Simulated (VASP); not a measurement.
All values below come from PBEsol GGA, VASP's PBE PAW potentials (set 64) (plane waves; VASP 6.6.1). For the alloy's cell: Numerical set-up: 520 eV cut-off, 9×9×3 Γ-centred mesh, tetrahedra with Blöchl corrections, potentials In_d Ga_d N.

| end member | E (eV/atom) | V (Å³/atom) | gap (eV) |
|---|---|---|---|
| GaN (wurtzite) | -6.5671 | 11.36 | 1.91 |
| InN (wurtzite) | -5.7896 | 15.48 | 0.00 |

An ordered cell with a fraction 0.25 of the second end member relaxes to

```cif
data_Ga3InN4
_chemical_formula_sum 'In1 Ga3 N4'
_space_group_name_H-M_alt 'P3m1'
_space_group_IT_number 156
_space_group_name_Hall 'P 3 -2"'
_cell_length_a 3.26414
_cell_length_b 3.26414
_cell_length_c 10.70719
_cell_angle_alpha 90.000
_cell_angle_beta 90.000
_cell_angle_gamma 120.000
loop_
_atom_site_label
_atom_site_type_symbol
_atom_site_symmetry_multiplicity
_atom_site_Wyckoff_symbol
_atom_site_fract_x
_atom_site_fract_y
_atom_site_fract_z
_atom_site_occupancy
In1 In 1 a 0.00000 0.00000 0.25148 1
Ga1 Ga 1 c 0.66667 0.33333 0.99024 1
Ga2 Ga 1 a 0.00000 0.00000 0.75098 1
Ga3 Ga 1 c 0.66667 0.33333 0.51145 1
N1 N 1 a 0.00000 0.00000 0.45407 1
N2 N 1 c 0.66667 0.33333 0.16964 1
N3 N 1 a 0.00000 0.00000 0.93277 1
N4 N 1 c 0.66667 0.33333 0.69337 1
```

Unless said otherwise, spin-orbit coupling is left out, though it shifts the bands of the heavy elements here.

**Question.** Estimate the mixing energy, the deviation from a linear volume and the gap.

**Answer.** Its energy is -6.3135 eV/atom, so the mixing energy is 59 meV/atom. The volume of 12.35 Å³/atom lies -0.3 % from the linear mean. The cell is gapped, 0.68 eV.
